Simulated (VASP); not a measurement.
# RbSbO3 (Pm-3m) in VASP: a series of runs

The runs below take RbSbO3 through single point, relaxation of cell and atoms, with PBEsol+D3(BJ).

Program: VASP 6.6.1. These are calculated values, not measurements. Logs are shortened: lines on timing, memory, paths and dates and some standing lists are left out, and cuts for length are marked.

## (1) The cell of the first run

The structure is cubic, space group Pm-3m (No. 221). The conventional cell has a = 4.009 Å, b = 4.009 Å, c = 4.009 Å, α = 90.00°, β = 90.00°, γ = 90.00°. Rb (site symmetry m-3m) has 12 O at 2.83 Å and 8 Sb at 3.47 Å within 3.7 Å. Within 2.7 Å of Sb (site symmetry m-3m) lie 6 O at 2.00 Å. O (site symmetry 4/mmm) has 2 Sb at 2.00 Å within 2.7 Å.

## (2) Single point, PBEsol+D3(BJ)

INCAR reads:

```
  PREC = Accurate
  ENCUT = 600
  EDIFF = 1E-6
  ISMEAR = -1
  SIGMA = 0.01
  LREAL = False
  LASPH = True
  NELM = 120
  ALGO = Normal
  ISIF = 2
  LWAVE = False
  LCHARG = False
  GGA = PS
  IVDW = 12
  NBANDS = 24
  GGA_COMPAT = False
```

KPOINTS reads:

```
Automatic mesh
0
Gamma
  3 3 3
```

POSCAR reads:

```
RbSbO3
1.0
    4.0087289543      0.0000000000      0.0000000000
    0.0000000000      4.0087289543      0.0000000000
    0.0000000000      0.0000000000      4.0087289543
Rb Sb O
1 1 3
Direct
    0.0000000000      0.0000000000      0.0000000000
    0.5000000000      0.5000000000      0.5000000000
    0.5000000000      0.5000000000      0.0000000000
    0.0000000000      0.5000000000      0.5000000000
    0.5000000000      0.0000000000      0.5000000000
```

Potentials or basis: VASP PAW PBE potentials, release 64 (Rb_sv, Sb, O).

Command:

```bash
> cat potpaw_PBE.64/Rb_sv/POTCAR potpaw_PBE.64/Sb/POTCAR potpaw_PBE.64/O/POTCAR > POTCAR
> mpirun -np 1 vasp_std > vasp.out
```

OUTCAR:

```text
PREC = Accurate
   ENCUT = 600
   EDIFF = 1E-6
   ISMEAR = -1
   LREAL = False
   LASPH = True
   NELM = 120
   ISIF = 2
   GGA = PS
   IVDW = 12
 IVDW          = 12

 ion  position               nearest neighbor table
   1  0.000  0.000  0.000-   3 2.83   4 2.83   5 2.83   4 2.83   5 2.83   3 2.83   4 2.83   4 2.83
                             3 2.83   5 2.83   5 2.83   3 2.83   2 3.47   2 3.47   2 3.47   2 3.47
   2  0.500  0.500  0.500-   3 2.00   4 2.00   5 2.00   3 2.00   5 2.00   4 2.00   1 3.47   1 3.47
                             1 3.47   1 3.47   1 3.47   1 3.47   1 3.47   1 3.47
   3  0.500  0.500  0.000-   2 2.00   2 2.00   1 2.83   1 2.83   1 2.83   1 2.83
   4  0.000  0.500  0.500-   2 2.00   2 2.00   1 2.83   1 2.83   1 2.83   1 2.83
   5  0.500  0.000  0.500-   2 2.00   2 2.00   1 2.83   1 2.83   1 2.83   1 2.83

  LATTYP: Found a simple cubic cell.
 ALAT       =     4.0087289543

  Lattice vectors:

 A1 = (   4.0087289543,   0.0000000000,   0.0000000000)
 A2 = (   0.0000000000,   4.0087289543,   0.0000000000)
 A3 = (   0.0000000000,   0.0000000000,   4.0087289543)

Analysis of symmetry for initial positions (statically):
=====================================================================
 Subroutine PRICEL returns:
 Original cell was already a primitive cell.

 Routine SETGRP: Setting up the symmetry group for a
 simple cubic supercell.

 Subroutine GETGRP returns: Found 48 space group operations
 (whereof 48 operations were pure point group operations)
 out of a pool of 48 trial point group operations.

The static configuration has the point symmetry O_h .

Analysis of symmetry for dynamics (positions and initial velocities):
=====================================================================
 Subroutine PRICEL returns:
 Original cell was already a primitive cell.

 Routine SETGRP: Setting up the symmetry group for a
 simple cubic supercell.

 Subroutine GETGRP returns: Found 48 space group operations
 (whereof 48 operations were pure point group operations)
 out of a pool of 48 trial point group operations.

The dynamic configuration has the point symmetry O_h .

 Subroutine INISYM returns: Found 48 space group operations
 (whereof 48 operations are pure point group operations),
 and found     1 'primitive' translations

----------------------------------------------------------------------------------------

                                     Primitive cell

  volume of cell :      64.4199

  direct lattice vectors                    reciprocal lattice vectors
     4.008728954  0.000000000  0.000000000     0.249455628  0.000000000  0.000000000
     0.000000000  4.008728954  0.000000000     0.000000000  0.249455628  0.000000000
     0.000000000  0.000000000  4.008728954     0.000000000  0.000000000  0.249455628

  length of vectors
     4.008728954  4.008728954  4.008728954     0.249455628  0.249455628  0.249455628

  position of ions in fractional coordinates (direct lattice)
     0.000000000  0.000000000  0.000000000
     0.500000000  0.500000000  0.500000000
     0.500000000  0.500000000  0.000000000
     0.000000000  0.500000000  0.500000000
     0.500000000  0.000000000  0.500000000

  ion indices of the primitive-cell ions
   primitive index   ion index
                 1           1
                 2           2
                 3           3
                 4           4
                 5           5

----------------------------------------------------------------------------------------

 KPOINTS: Automatic mesh

Automatic generation of k-mesh.
 Grid dimensions read from file:
 generate k-points for:    3    3    3

 Generating k-lattice:

  Cartesian coordinates                     Fractional coordinates (reciprocal lattice)
     0.083151876  0.000000000  0.000000000     0.333333333  0.000000000  0.000000000
     0.000000000  0.083151876  0.000000000     0.000000000  0.333333333  0.000000000
     0.000000000  0.000000000  0.083151876     0.000000000  0.000000000  0.333333333

  Length of vectors
     0.083151876  0.083151876  0.083151876

  Shift w.r.t. Gamma in fractional coordinates (k-lattice)
     0.000000000  0.000000000  0.000000000

 Subroutine IBZKPT returns following result:
 ===========================================

 Found      4 irreducible k-points:

 Following reciprocal coordinates:
            Coordinates               Weight
  0.000000  0.000000  0.000000      1.000000
  0.333333  0.000000  0.000000      6.000000
  0.333333  0.333333  0.000000     12.000000
  0.333333  0.333333  0.333333      8.000000
   k-points           NKPTS =      4   k-points in BZ     NKDIM =      4   number of bands    NBANDS=     24
   number of dos      NEDOS =    301   number of ions     NIONS =      5
   total plane-waves  NPLWV =  32768
   dimension x,y,z NGX =    32 NGY =   32 NGZ =   32
   dimension x,y,z NGXF=    64 NGYF=   64 NGZF=   64
   ions per type =               1   1   3
   NGX,Y,Z   is equivalent  to a cutoff of  13.27, 13.27, 13.27 a.u.
   NGXF,Y,Z  is equivalent  to a cutoff of  26.54, 26.54, 26.54 a.u.
 SYSTEM =  unknown system
   PREC   = accura    normal or accurate (medium, high low for compatibility)
   ISTART =      0    job   : 0-new  1-cont  2-samecut
   ICHARG =      2    charge: 1-file 2-atom 10-const
   ISPIN  =      1    spin polarized calculation?
   LNONCOLLINEAR =      F non collinear calculations
   LSORBIT =      F    spin-orbit coupling
   LASPH  =      T    aspherical Exc in radial PAW
   ENCUT  =  600.0 eV  44.10 Ry    6.64 a.u.   8.01  8.01  8.01*2*pi/ulx,y,z
   NELM   =    120;   NELMIN=  2; NELMDL= -5     # of ELM steps
   EDIFF  = 0.1E-05   stopping-criterion for ELM
   LREAL  =      F    real-space projection
   EDIFFG = 0.1E-04   stopping-criterion for IOM
   NSW    =      0    number of steps for IOM
   IBRION =     -1    ionic relax: 0-MD 1-quasi-New 2-CG
   NFREE  =      0    steps in history (QN), initial steepest desc. (CG)
   ISIF   =      2    stress and relaxation
   ISYM   =      2    0-nonsym 1-usesym 2-fastsym
   POTIM  = 0.5000    time-step for ionic-motion
   TEBEG  =    0.0;   TEEND  =   0.0 temperature during run
   PSTRESS=    0.0 pullay stress
   NELECT =      32.0000    total number of electrons
   NUPDOWN=      -1.0000    fix difference up-down
   EMIN   =  10.00;   EMAX   =-10.00  energy-range for DOS
   EFERMI =   0.00;   METHOD = LEGACY
   ISMEAR =    -1;   SIGMA  =   0.01  broadening in eV -4-tet -1-fermi 0-gaus
   EFERMI_NEDOS =   21; number of points for ismear=-14 and -15
   IALGO  =     38    algorithm
   IMIX   =      4    mixing-type and parameters
     AMIX     =   0.40;   BMIX     =  1.00
     AMIX_MAG =   1.60;   BMIX_MAG =  1.00
  volume/ion in A,a.u.               =      12.88        86.95
  Fermi-wavevector in a.u.,A,eV,Ry     =   1.296537  2.450099 22.871493  1.681007
  Thomas-Fermi vector in A             =   2.427987
   LORBIT       =      0    0 simple, 1 ext, 2 COOP (PROOUT), +10 PAW based schemes
   GGA     = PS    functional components
   LHFCALC =     F    Hartree Fock is set to
   AEXX    =    0.0000 exact exchange contribution
   IVDW    =    12    specifies the selected vdW correction
   LEPSILON=     F    determine dielectric tensor
   LRPA    =     F    only Hartree local field effects (RPA)
 non-spin polarized calculation
  energy-cutoff  :      600.00
  volume of cell :       64.42
 maximum number of plane-waves:      2151
   NGX = 17   NGY = 17   NGZ = 17

 number of electron      32.0000005 magnetization

 Free energy of the ion-electron system (eV)
  ---------------------------------------------------
  ext. energy  EPLUGINS =         0.00000000
  ---------------------------------------------------
  free energy    TOTEN  =       -28.66719506 eV

  energy without entropy =      -28.66494507  energy(sigma->0) =      -28.66607006

 E-fermi :   3.7151     XC(G=0): -11.2221

 val. band max:        3.6956372092   @ k =   0.3333   0.3333   0.3333
 cond. band min:       6.0718829579   @ k =   0.3333   0.0000   0.0000
 fundamental gap:      2.3762457487
 Fermi energy:         3.7151329674

 k-point     1 :       0.0000    0.0000    0.0000
  band No.  band energies     occupation
      1     -19.4528      2.00000
      2     -14.8099      2.00000
      3     -12.0026      2.00000
      4     -12.0026      2.00000
      5      -4.1235      2.00000
      6      -4.1235      2.00000
      7      -4.1235      2.00000
      8      -1.7511      2.00000
      9      -1.7511      2.00000
     10      -1.7511      2.00000
     11       2.4413      2.00000
     12       2.8829      2.00000
     13       2.8829      2.00000
     14       2.8829      2.00000
     15       3.2821      2.00000
     16       3.2821      2.00000
     17       3.2821      2.00000
     18      11.7589      0.00000
     19      11.7589      0.00000
     20      12.2198      0.00000
     21      13.4979      0.00000
     22      13.4979      0.00000
     23      13.4979      0.00000
     24      16.4456      0.00000

 k-point     2 :       0.3333    0.0000    0.0000
  band No.  band energies     occupation
      1     -19.3697      2.00000
      2     -14.5499      2.00000
      3     -12.7943      2.00000
      4     -11.9830      2.00000
      5      -3.7359      2.00000
      6      -3.7359      2.00000
      7      -3.5764      2.00000
      8      -2.5747      2.00000
      9      -2.0404      2.00000
     10      -2.0404      2.00000
     11       1.7116      2.00000
     12       2.4956      2.00000
     13       2.7042      2.00000
     14       2.7042      2.00000
     15       3.0030      2.00000
     16       3.0030      2.00000
     17       6.0719      0.00000
     18      12.8036      0.00000
     19      13.0309      0.00000
     20      14.1399      0.00000
     21      14.1399      0.00000
     22      14.2470      0.00000
     23      14.2678      0.00000
     24      14.7389      0.00000

 k-point     3 :       0.3333    0.3333    0.0000
  band No.  band energies     occupation
      1     -19.3126      2.00000
      2     -14.1502      2.00000
      3     -12.9483      2.00000
      4     -12.5356      2.00000
      5      -4.5783      2.00000
      6      -3.8257      2.00000
      7      -3.6226      2.00000
      8      -3.5071      2.00000
      9      -1.9644      2.00000
     10       0.7259      2.00000
     11       1.1292      2.00000
     12       2.3176      2.00000
     13       2.4114      2.00000
     14       2.6156      2.00000
     15       2.9664      2.00000
     16       3.6329      1.99947
     17       7.5264      0.00000
     18      12.6780      0.00000
     19      12.7566      0.00000
     20      13.9327      0.00000
     21      14.1814      0.00000
     22      14.6390      0.00000
     23      14.9830      0.00000
     24      15.1488      0.00000

 k-point     4 :       0.3333    0.3333    0.3333
  band No.  band energies     occupation
      1     -19.2728      2.00000
      2     -13.7834      2.00000
      3     -12.8945      2.00000
      4     -12.8945      2.00000
      5      -6.4105      2.00000
      6      -4.0759      2.00000
      7      -4.0759      2.00000
      8      -3.7356      2.00000
      9       0.8152      2.00000
     10       0.8152      2.00000
     11       1.5291      2.00000
     12       2.2282      2.00000
     13       2.2282      2.00000
     14       3.5048      2.00000
     15       3.5048      2.00000
     16       3.6956      1.75080
     17       8.1050      0.00000
     18      11.2009      0.00000
     19      11.2009      0.00000
     20      12.6918      0.00000
     21      15.0156      0.00000
     22      15.5645      0.00000
     23      15.5645      0.00000
     24      16.2824      0.00000

------------------------ aborting loop because EDIFF is reached ----------------------------------------

 Edisp (eV)   -1.24586

 E8    (eV) :    -0.8405

  FORCE on cell =-STRESS in cart. coord.  units (eV):
  Direction    XX          YY          ZZ          XY          YZ          ZX
  --------------------------------------------------------------------------------------
  -------------------------------------------------------------------------------------
  Total       0.17149     0.17149     0.17149    -0.00000     0.00000    -0.00000
  in kB       4.26519     4.26519     4.26519    -0.00000     0.00000    -0.00000
  external pressure =        4.27 kB  Pullay stress =        0.00 kB

 VOLUME and BASIS-vectors are now :
 -----------------------------------------------------------------------------
  energy-cutoff  :      600.00
  volume of cell :       64.42
      direct lattice vectors                 reciprocal lattice vectors
     4.008728954  0.000000000  0.000000000     0.249455628  0.000000000  0.000000000
     0.000000000  4.008728954  0.000000000     0.000000000  0.249455628  0.000000000
     0.000000000  0.000000000  4.008728954     0.000000000  0.000000000  0.249455628

 POSITION                                       TOTAL-FORCE (eV/Angst)
 -----------------------------------------------------------------------------------
      0.00000      0.00000      0.00000         0.000000      0.000000      0.000000
      2.00436      2.00436      2.00436         0.000000      0.000000      0.000000
      2.00436      2.00436      0.00000         0.000000      0.000000      0.000000
      0.00000      2.00436      2.00436         0.000000      0.000000      0.000000
      2.00436      0.00000      2.00436         0.000000      0.000000      0.000000
 -----------------------------------------------------------------------------------
    total drift:                                0.000000     -0.000000     -0.000000

  FREE ENERGIE OF THE ION-ELECTRON SYSTEM (eV)
  ---------------------------------------------------
  free  energy   TOTEN  =       -29.9130571536 eV

  energy  without entropy=      -29.9108071670  energy(sigma->0) =      -29.91193216
```

It took 16 s on 1 thread of Intel Xeon (Emerald Rapids), shared host; peak memory 0.19 GiB.

Results:

* Free energy: -29.9131 eV
* Pressure: 0.4 GPa
* Band gap on the k mesh: zero (bands 16 and 17 overlap by 0.41 eV)
* Dispersion energy per atom: -0.249 eV

Caveat: the k points lie up to 0.52 Å⁻¹ apart; semilocal functionals underestimate gaps, and a narrow one can read as zero; the PAW data sets were made with another functional, which shifts forces and pressure a little; spin-orbit coupling is left out, which moves the levels of the heavy elements.

(Part 1 of 2 ends here.)

The gap in the log of VASP goes by the Fermi energy; the results here count the filled bands.